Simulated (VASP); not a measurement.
# Gap, carriers and strain in GeW, part 2 of 3

Wanted: where the band edges of GeW lie, how heavy the carriers are and how strain moves the gap. The cell is generated by rule, not measured, and may not be a known phase.

VASP 6.6.1, plane waves and PAW; the level of theory is named at each step.

So far. Step 3 (Bands on a dense mesh): At -29.1 GPa the cell is away from the equilibrium volume of this level: left free, it would shrink.

The structure was built from a prototype and need not be the compound's stable phase.

**4. Bands with spin-orbit coupling**

This step: LDA, spin-orbit coupling; plane waves and PAW (W, Ge_d); invented cell (VASP 6.6.1).

Spin-orbit coupling can split and shift the band edges, more so for heavy elements, so the bands are solved again with spinors.

File INCAR:

```
SYSTEM = GeW
PREC = Accurate
ENCUT = 410
EDIFF = 1E-06
NELM = 100
ISMEAR = 0
SIGMA = 0.02
LREAL = .FALSE.
ALGO = Normal
GGA = CA
LNONCOLLINEAR = .TRUE.
MAGMOM = 0 0 0 0 0 0
NBANDS = 32
GGA_COMPAT = .FALSE.
LASPH = .TRUE.
LSORBIT = .TRUE.
LMAXMIX = 4
LORBIT = 11
LWAVE = .FALSE.
LCHARG = .FALSE.
KPAR = 4
ISIF = 2
```

File POSCAR:

```
GeW
1.0
    0.0000000000      2.7600000000      2.7600000000
    2.7600000000      0.0000000000      2.7600000000
    2.7600000000      2.7600000000      0.0000000000
W Ge
1 1
Direct
    0.0000000000      0.0000000000      0.0000000000
    0.5000000000      0.5000000000      0.5000000000
```

File KPOINTS:

```
Automatic mesh
0
Gamma
8 8 8
0 0 0
```

File KPOINTS_OPT:

```
Line mode
16
Line-mode
Reciprocal
  0.00000000   0.00000000   0.00000000 GAMMA
  0.50000000   0.00000000   0.50000000 X

  0.50000000   0.00000000   0.50000000 X
  0.50000000   0.25000000   0.75000000 W

  0.50000000   0.25000000   0.75000000 W
  0.37500000   0.37500000   0.75000000 K

  0.37500000   0.37500000   0.75000000 K
  0.00000000   0.00000000   0.00000000 GAMMA

  0.00000000   0.00000000   0.00000000 GAMMA
  0.50000000   0.50000000   0.50000000 L

  0.50000000   0.50000000   0.50000000 L
  0.62500000   0.25000000   0.62500000 U

  0.62500000   0.25000000   0.62500000 U
  0.50000000   0.25000000   0.75000000 W

  0.50000000   0.25000000   0.75000000 W
  0.50000000   0.50000000   0.50000000 L

  0.50000000   0.50000000   0.50000000 L
  0.37500000   0.37500000   0.75000000 K

  0.62500000   0.25000000   0.62500000 U
  0.50000000   0.00000000   0.50000000 X
```

PAW data sets: W and Ge_d (LDA family, release 64).

On the command line:

```
> mpirun -np 4 vasp_ncl
```

The log of the run:

```text
[... set-up lines as in an earlier step ...]
 entering main loop
       N       E                     dE             d eps       ncg     rms          rms(c)
DAV:   1     0.147744258117E+03    0.14774E+03   -0.81929E+03  2400   0.237E+03
DAV:   2     0.783242655443E+01   -0.13991E+03   -0.13265E+03  1896   0.645E+02
DAV:   3    -0.170070378441E+02   -0.24839E+02   -0.24293E+02  2192   0.138E+02
DAV:   4    -0.181988876793E+02   -0.11918E+01   -0.11890E+01  2176   0.357E+01
DAV:   5    -0.182226099815E+02   -0.23722E-01   -0.23719E-01  2184   0.558E+00    0.124E+01
DAV:   6    -0.169198629388E+02    0.13027E+01   -0.35009E+00  2416   0.104E+01    0.252E+00
DAV:   7    -0.168843410893E+02    0.35522E-01   -0.27611E-01  2264   0.619E+00    0.250E+00
DAV:   8    -0.168705136191E+02    0.13827E-01   -0.39481E-02  2448   0.227E+00    0.820E-01
DAV:   9    -0.168699781658E+02    0.53545E-03   -0.18832E-03  2320   0.605E-01    0.181E-01
DAV:  10    -0.168696778259E+02    0.30034E-03   -0.15189E-03  2504   0.657E-01    0.135E-01
DAV:  11    -0.168696565831E+02    0.21243E-04   -0.65271E-05  2048   0.672E-02    0.228E-02
DAV:  12    -0.168696517344E+02    0.48487E-05   -0.14327E-05  2488   0.649E-02    0.796E-03
DAV:  13    -0.168696515793E+02    0.15505E-06   -0.69556E-07  1320   0.109E-02
   1 F= -.16869652E+02 E0= -.16868804E+02  d E =-.169453E-02  mag=    -0.0000     0.0000    -0.0000
 Start KPOINTS_OPT (optional k-point list driver)
k-point batch [1-29\160]
       N       E                     dE             ncg
DAV:   1    -0.329387408706E+03   -0.13247E+05     2384
DAV:   2    -0.432779495222E+04   -0.39984E+04     1928
DAV:   3    -0.503851223849E+04   -0.71072E+03     2176
DAV:   4    -0.507394887669E+04   -0.35437E+02     2112
DAV:   5    -0.507466509315E+04   -0.71622E+00     2200
DAV:   6    -0.507468270613E+04   -0.17613E-01     2096
DAV:   7    -0.507468336266E+04   -0.65653E-03     2232
DAV:   8    -0.507468339259E+04   -0.29928E-04     2080
DAV:   9    -0.507468339399E+04   -0.14014E-05     1688
DAV:  10    -0.507468339414E+04   -0.14916E-06     1184
[...]
k-point batch [146-160\160]
       N       E                     dE             ncg
DAV:   1     0.802659639525E+04   -0.97869E+04     1232
DAV:   2     0.598672536578E+04   -0.20399E+04     1040
DAV:   3     0.562364559814E+04   -0.36308E+03     1096
DAV:   4     0.560604113670E+04   -0.17604E+02     1128
DAV:   5     0.560567884230E+04   -0.36229E+00     1104
DAV:   6     0.560566998181E+04   -0.88605E-02     1144
DAV:   7     0.560566965725E+04   -0.32455E-03     1096
DAV:   8     0.560566964256E+04   -0.14691E-04     1104
DAV:   9     0.560566964191E+04   -0.65409E-06      840
```

Run time: 86 s. Hardware: 4 MPI ranks of AMD EPYC 7R43, shared host; peak memory 0.94 GiB.

OUTCAR, selected parts (step 4):

```text
The static configuration has the point symmetry O_h .

 Found     29 irreducible k-points:

   k-points           NKPTS =     29   k-points in BZ     NKDIM =     29   number of bands    NBANDS=     32

   NELECT =      20.0000    total number of electrons

 E-fermi :   5.0850

 k-point     1 :       0.0000    0.0000    0.0000
  band No.  band energies     occupation
    ...
     18       4.1834      1.00000
     19       4.5287      1.00000
     20       4.5287      1.00000
     21       4.5287      1.00000
     22       4.5287      1.00000
     23       6.7578      0.00000
     24       6.7578      0.00000
     25       7.3116      0.00000
     26       7.3116      0.00000
     27       7.3116      0.00000
    ...

 k-point     2 :       0.1250    0.0000    0.0000
  band No.  band energies     occupation
    ...
     18       3.8772      1.00000
     19       4.2101      1.00000
     20       4.2101      1.00000
     21       4.3985      1.00000
     22       4.3985      1.00000
     23       6.2626      0.00000
     24       6.2626      0.00000
     25       7.8191      0.00000
     26       7.8191      0.00000
     27       8.0801      0.00000
    ...

  Total       -7.4013761     -7.4013761     -7.4013761      0.0000000     -0.0000000      0.0000000
  in kB     -282.0108472   -282.0108472   -282.0108472      0.0000000     -0.0000000      0.0000000
  external PRESSURE =    -282.0108472 kB  Pullay stress =       0.0000000 kB

 POSITION                                       TOTAL-FORCE (eV/Angst)
 -----------------------------------------------------------------------------------
      0.00000      0.00000      0.00000         0.000000      0.000000      0.000000
      2.76000      2.76000      2.76000        -0.000000     -0.000000     -0.000000
 -----------------------------------------------------------------------------------
    total drift:                                0.000000      0.000000      0.000000

  FREE ENERGIE OF THE ION-ELECTRON SYSTEM (eV)
  ---------------------------------------------------
  free  energy   TOTEN  =       -16.8696515793 eV

  energy  without entropy=      -16.8679570461  energy(sigma->0) =      -16.86880431

 Spin-Orbit-Coupling matrix elements
 Ion:    1  E_soc:     -0.4106189
 Ion:    2  E_soc:     -0.0248429

 total charge
# of ion       s       p       d       tot
------------------------------------------
    1        0.479   0.329   3.869   4.676
    2        1.123   1.210  10.031  12.364
--------------------------------------------------
tot          1.602   1.539  13.900  17.040

 magnetization (x)
# of ion       s       p       d       tot
------------------------------------------
    1        0.000   0.000   0.000   0.000
    2        0.000   0.000   0.000   0.000
--------------------------------------------------
tot          0.000   0.000   0.000   0.000

 magnetization (y)
# of ion       s       p       d       tot
------------------------------------------
    1        0.000   0.000   0.000   0.000
    2       -0.000   0.000   0.000   0.000
--------------------------------------------------
tot         -0.000   0.000   0.000   0.000

 magnetization (z)
# of ion       s       p       d       tot
------------------------------------------
    1        0.000   0.000   0.000   0.000
    2        0.000   0.000   0.000   0.000
--------------------------------------------------
tot          0.000   0.000   0.000   0.000

[... 7 parts as in an earlier step ...]

[... 5 further parts left out ...]
```

LASPH is switched on together with spin-orbit coupling, so the change from the scalar run holds both.

This step gave:

| Item | Value |
| --- | --- |
| SCF cycles | 13 |
| bands | 32 |
| irreducible k-points | 29 |
| free energy (TOTEN) | -16.87 eV |
| energy at zero smearing | -16.87 eV |
| Fermi energy | 5.085 eV |
| pressure | -28.20 GPa |

The spin moment in the PAW sphere vanishes on all atoms.

On-site spin-orbit energy by atom:

| atom | on-site spin-orbit energy (eV) |
| --- | --- |
| W1 | -0.411 |
| Ge2 | -0.025 |

Electronic bands along the path, in eV, zero at the Fermi level; # counts the bands kept:

```csv
point,#7,#8,#9,#10,#11,#12,#13,#14
Γ,-0.90,-0.90,-0.56,-0.56,-0.56,-0.56,1.67,1.67
0.53 of the way,-1.31,-1.31,-1.00,-1.00,-0.28,-0.28,1.92,1.92
X,-0.55,-0.55,-0.08,-0.08,-0.03,-0.03,0.46,0.46
0.53 of the way,-2.46,-2.46,0.15,0.15,0.39,0.39,0.62,0.62
W,-3.15,-3.15,0.30,0.30,0.54,0.54,0.86,0.86
0.53 of the way,-2.52,-2.52,-0.27,-0.27,0.47,0.47,1.08,1.08
K,-2.11,-2.11,-0.73,-0.73,0.42,0.42,1.20,1.20
0.47 of the way,-2.50,-2.50,-0.51,-0.51,0.23,0.23,1.22,1.22
Γ,-0.90,-0.90,-0.56,-0.56,-0.56,-0.56,1.67,1.67
0.53 of the way,-2.19,-2.19,-0.47,-0.47,-0.32,-0.32,0.64,0.64
L,-2.88,-2.88,0.16,0.16,0.37,0.37,0.93,0.93
0.53 of the way,-2.65,-2.65,-0.04,-0.04,0.29,0.29,0.79,0.79
U,-2.11,-2.11,-0.73,-0.73,0.42,0.42,1.20,1.20
0.53 of the way,-2.61,-2.61,-0.17,-0.17,0.49,0.49,1.04,1.04
W,-3.15,-3.15,0.30,0.30,0.54,0.54,0.86,0.86
0.47 of the way,-2.65,-2.65,-0.01,-0.01,0.28,0.28,0.75,0.75
L,-2.88,-2.88,0.16,0.16,0.37,0.37,0.93,0.93
0.47 of the way,-2.71,-2.71,0.02,0.02,0.30,0.30,0.79,0.79
K,-2.11,-2.11,-0.73,-0.73,0.42,0.42,1.20,1.20
jump to U,-2.11,-2.11,-0.73,-0.73,0.42,0.42,1.20,1.20
0.47 of the way,-1.42,-1.42,-0.84,-0.84,0.52,0.52,0.94,0.94
X,-0.55,-0.55,-0.08,-0.08,-0.03,-0.03,0.46,0.46
```

Of the projections kept (W, Ge), the largest for each band there; the rest of the weight can lie on other orbitals:

```csv
point,#7,#8,#9,#10,#11,#12,#13,#14
Γ,W 0.96,W 0.96,W 0.94,W 0.94,W 0.94,W 0.94,Ge 0.84,Ge 0.84
X,Ge 0.70,Ge 0.70,Ge 0.73,Ge 0.73,W 0.95,W 0.95,W 0.98,W 0.98
W,W 0.63,W 0.63,W 0.90,W 0.90,W 0.93,W 0.93,W 0.84,W 0.84
K,W 0.70,W 0.70,W 0.88,W 0.88,W 0.98,W 0.98,W 0.92,W 0.92
Γ,W 0.96,W 0.96,W 0.94,W 0.94,W 0.94,W 0.94,Ge 0.84,Ge 0.84
L,W 0.73,W 0.73,W 0.99,W 0.99,W 0.98,W 0.98,W 0.97,W 0.97
```

**5. Orbitals for bands with HSE06, ENCUT 410**

This step: PBE; plane waves and PAW (W, Ge_d); invented cell (VASP 6.6.1).

The hybrid starts from PBE orbitals, which saves many expensive cycles.

File INCAR:

```
SYSTEM = GeW
PREC = Accurate
ENCUT = 410
EDIFF = 1E-05
NELM = 100
ISMEAR = 0
SIGMA = 0.02
LREAL = .FALSE.
ALGO = Normal
GGA = PE
NBANDS = 16
LORBIT = 11
LWAVE = .TRUE.
LCHARG = .FALSE.
KPAR = 4
```

POSCAR is that of step 4.

File KPOINTS:

```
Automatic mesh
0
Gamma
4 4 4
0 0 0
```

On the command line:

```
> mpirun -np 4 vasp_std
```

The log of the run:

```text
[banner, memory and clock lines left out]
running    4 mpi-ranks, on    1 nodes
 distrk:  each k-point on    1 cores,    4 groups
 distr:  one band on    1 cores,    1 groups

 POSCAR found type information on POSCAR W Ge
 POSCAR found :  2 types and       2 ions
|                                                                             |
|               ----> ADVICE to this user running VASP <----                  |
|                                                                             |
|     You enforced a specific xc type in the INCAR file but a different       |
|     [... a line on the potential file left out ...]
|     I HOPE YOU KNOW WHAT YOU ARE DOING!                                     |
|                                                                             |

 LDA part: xc-table for (Slater+PW92), standard interpolation
 POSCAR, INCAR and KPOINTS ok, starting setup
 FFT: planning ... GRIDC
 FFT: planning ... GRID_SOFT
 FFT: planning ... GRID
 WAVECAR not read
 entering main loop
       N       E                     dE             d eps       ncg     rms          rms(c)
DAV:   1     0.941181556056E+02    0.94118E+02   -0.91491E+03   280   0.222E+03
DAV:   2    -0.438853023535E+01   -0.98507E+02   -0.95614E+02   304   0.417E+02
DAV:   3    -0.160824269429E+02   -0.11694E+02   -0.11460E+02   288   0.980E+01
DAV:   4    -0.163401471144E+02   -0.25772E+00   -0.25769E+00   304   0.154E+01
DAV:   5    -0.163440332967E+02   -0.38862E-02   -0.38862E-02   312   0.207E+00    0.110E+01
DAV:   6    -0.150943755302E+02    0.12497E+01   -0.53692E+00   328   0.103E+01    0.233E+00
DAV:   7    -0.150691494960E+02    0.25226E-01   -0.15553E-01   312   0.468E+00    0.158E+00
DAV:   8    -0.150603023904E+02    0.88471E-02   -0.34061E-02   336   0.237E+00    0.143E-01
DAV:   9    -0.150596308207E+02    0.67157E-03   -0.32866E-03   312   0.100E+00    0.902E-02
DAV:  10    -0.150596520056E+02   -0.21185E-04   -0.30034E-04   328   0.206E-01    0.230E-02
DAV:  11    -0.150596458135E+02    0.61921E-05   -0.46783E-05   264   0.104E-01
   1 F= -.15059646E+02 E0= -.15058611E+02  d E =-.206947E-02
 writing wavefunctions
```

It took 3.2 s on 4 MPI ranks; peak memory 0.47 GiB.

OUTCAR, selected parts (step 5):

```text
   k-points           NKPTS =      8   k-points in BZ     NKDIM =      8   number of bands    NBANDS=     16

   NELECT =      20.0000    total number of electrons

 E-fermi :   5.1401

 k-point     1 :       0.0000    0.0000    0.0000
  band No.  band energies     occupation
    ...
      7       4.1805      2.00000
      8       4.1805      2.00000
      9       4.1805      2.00000
     10       4.6157      2.00000
     11       4.6157      2.00000
     12       7.4877      0.00000
     13       7.4877      0.00000
     14       7.4877      0.00000
     15      10.4519      0.00000
     16      13.8570      0.00000

  Total       -6.1154585     -6.1154585     -6.1154585      0.0000000     -0.0000000     -0.0000000
  in kB     -233.0141877   -233.0141877   -233.0141877      0.0000000     -0.0000000     -0.0000000
  external PRESSURE =    -233.0141877 kB  Pullay stress =       0.0000000 kB

  FREE ENERGIE OF THE ION-ELECTRON SYSTEM (eV)
  ---------------------------------------------------
  free  energy   TOTEN  =       -15.0596458135 eV

  energy  without entropy=      -15.0575763473  energy(sigma->0) =      -15.05861108

[... 7 parts as in an earlier step ...]

[... 10 further parts left out ...]
```

The PAW data sets were made with LDA, a small mismatch for this functional.

This step gave:

```yaml
scf_cycles: 11
bands: 16
irreducible_k_points: 8
free_energy_toten: -15.06 eV
energy_at_zero_smearing: -15.06 eV
fermi_energy: 5.140 eV
pressure: -23.30 GPa
```

**6. Bands with HSE06, ENCUT 410**

This step: HSE06; plane waves and PAW (W, Ge_d); invented cell (VASP 6.6.1).

A quarter of screened exact exchange corrects much of the semilocal gap error; its cost forces a coarser mesh.

File INCAR:

```
SYSTEM = GeW
PREC = Accurate
ENCUT = 410
EDIFF = 1E-06
NELM = 100
ISMEAR = 0
SIGMA = 0.02
LREAL = .FALSE.
ALGO = Normal
LHFCALC = .TRUE.
AEXX = 0.25
GGA = PE
HFSCREEN = 0.2
LASPH = .TRUE.
NBANDS = 16
PRECFOCK = Fast
LORBIT = 11
LWAVE = .FALSE.
LCHARG = .FALSE.
KPAR = 4
ISIF = 2
```

POSCAR is that of step 5.

KPOINTS is that of step 5.

KPOINTS_OPT: that of step 4 with these lines changed.

```diff
@@ -1,3 +1,3 @@
 Line mode
-16
+8
 Line-mode
```

The run starts from files that an earlier step left in the folder.

On the command line:

```
> mpirun -np 4 vasp_std
```

The log of the run:

```text
[banner, memory and clock lines left out]
running    4 mpi-ranks, on    1 nodes
[...]
[... a notice as in an earlier step ...]

 LDA part: xc-table for (Slater+PW92), standard interpolation
 found WAVECAR, reading the header
 POSCAR, INCAR and KPOINTS ok, starting setup
[...]
reading WAVECAR
 the WAVECAR file was read successfully
 initial charge from wavefunction
 entering main loop
       N       E                     dE             d eps       ncg     rms          rms(c)
DAV:   1    -0.175352482335E+02   -0.17535E+02   -0.98807E-01   312   0.148E+01    0.361E+00
DAV:   2    -0.175253434940E+02    0.99047E-02   -0.40633E-02   352   0.246E+00    0.199E+00
DAV:   3    -0.175247555651E+02    0.58793E-03   -0.89542E-03   328   0.985E-01    0.114E+00
DAV:   4    -0.175241081115E+02    0.64745E-03   -0.46992E-04   264   0.213E-01    0.703E-01
[...]
DAV:   8    -0.175238552345E+02    0.42233E-05   -0.42481E-06   280   0.173E-02    0.821E-02
DAV:   9    -0.175238536971E+02    0.15374E-05   -0.66703E-07   152   0.668E-03    0.486E-02
DAV:  10    -0.175238534485E+02    0.24862E-06   -0.32309E-07   144   0.430E-03
   1 F= -.17523853E+02 E0= -.17522819E+02  d E =-.206938E-02
 Start KPOINTS_OPT (optional k-point list driver)
k-point batch [1-8\80]
       N       E                     dE             ncg
DAV:   1    -0.540114837787E+03   -0.30650E+04      272
DAV:   2    -0.155298910356E+04   -0.10129E+04      288
DAV:   3    -0.167768910160E+04   -0.12470E+03      288
DAV:   4    -0.168263464591E+04   -0.49455E+01      312
DAV:   5    -0.168271560537E+04   -0.80959E-01      336
DAV:   6    -0.168271751704E+04   -0.19117E-02      320
DAV:   7    -0.168271758561E+04   -0.68563E-04      320
DAV:   8    -0.168271758811E+04   -0.25069E-05      296
DAV:   9    -0.168271758821E+04   -0.96044E-07      208
k-point batch [9-16\80]
|                     _     ____    _    _    _____     _                     |
|                    | |   |  _ \  | |  | |  / ____|   | |                    |
|                    | |   | |_) | | |  | | | |  __    | |                    |
|                    |_|   |  _ <  | |  | | | | |_ |   |_|                    |
|                     _    | |_) | | |__| | | |__| |    _                     |
|                    (_)   |____/   \____/   \_____|   (_)                    |
|                                                                             |
|                                                                             |
|     internal error in CHECK_GEN_LAYOUT: G-vectors changed at ik:12 old:     |
|     786 new: 783                                                            |
|                                                                             |
|     If you are not a developer, you should not encounter this problem.      |
|     Please submit a bug report.                                             |
|                                                                             |

|                     _     ____    _    _    _____     _                     |
|                    | |   |  _ \  | |  | |  / ____|   | |                    |
|                    | |   | |_) | | |  | | | |  __    | |                    |
|                    |_|   |  _ <  | |  | | | | |_ |   |_|                    |
|                     _    | |_) | | |__| | | |__| |    _                     |
|                    (_)   |____/   \____/   \_____|   (_)                    |
|                                                                             |
|                                                                             |
|     internal error in CHECK_GEN_LAYOUT: G-vectors changed at ik:12 old:     |
|     786 new: 783                                                            |
|                                                                             |
|     If you are not a developer, you should not encounter this problem.      |
|     Please submit a bug report.                                             |
|                                                                             |

|                     _     ____    _    _    _____     _                     |
|                    | |   |  _ \  | |  | |  / ____|   | |                    |
|                    | |   | |_) | | |  | | | |  __    | |                    |
|                    |_|   |  _ <  | |  | | | | |_ |   |_|                    |
|                     _    | |_) | | |__| | | |__| |    _                     |
|                    (_)   |____/   \____/   \_____|   (_)                    |
|                                                                             |
|                                                                             |
|     internal error in CHECK_GEN_LAYOUT: G-vectors changed at ik:12 old:     |
|     786 new: 783                                                            |
|                                                                             |
|     If you are not a developer, you should not encounter this problem.      |
|     Please submit a bug report.                                             |
|                                                                             |

|                     _     ____    _    _    _____     _                     |
|                    | |   |  _ \  | |  | |  / ____|   | |                    |
|                    | |   | |_) | | |  | | | |  __    | |                    |
|                    |_|   |  _ <  | |  | | | | |_ |   |_|                    |
|                     _    | |_) | | |__| | | |__| |    _                     |
|                    (_)   |____/   \____/   \_____|   (_)                    |
|                                                                             |
|                                                                             |
|     internal error in CHECK_GEN_LAYOUT: G-vectors changed at ik:12 old:     |
|     786 new: 783                                                            |
|                                                                             |
|     If you are not a developer, you should not encounter this problem.      |
|     Please submit a bug report.                                             |
|                                                                             |

1
1
1
1
```

Wall time 82 s (4 MPI ranks).

The run ended with an error.

VASP's message: “internal error in CHECK_GEN_LAYOUT: G-vectors changed at ik:12 old: 786 new: 783”. No number of this run is used.

(Part 2 of 3 ends here.)

[Lines on the potential files, build, host, timing and source positions are cut from VASP's logs without a mark.]

[Logs are printed without paths, hosts, clocks, repeated set-up lines and the standing remarks that a program may print on its own settings, such as how far it seeks lower states.]

[Hosts, paths, dates, database ids (printed as entryN), source tags and the programs' standing remarks are cut or masked in the printed files.]

[In band tables of VASP the shares of atoms and orbitals are scaled to a sum of 1 inside the atoms' spheres.]
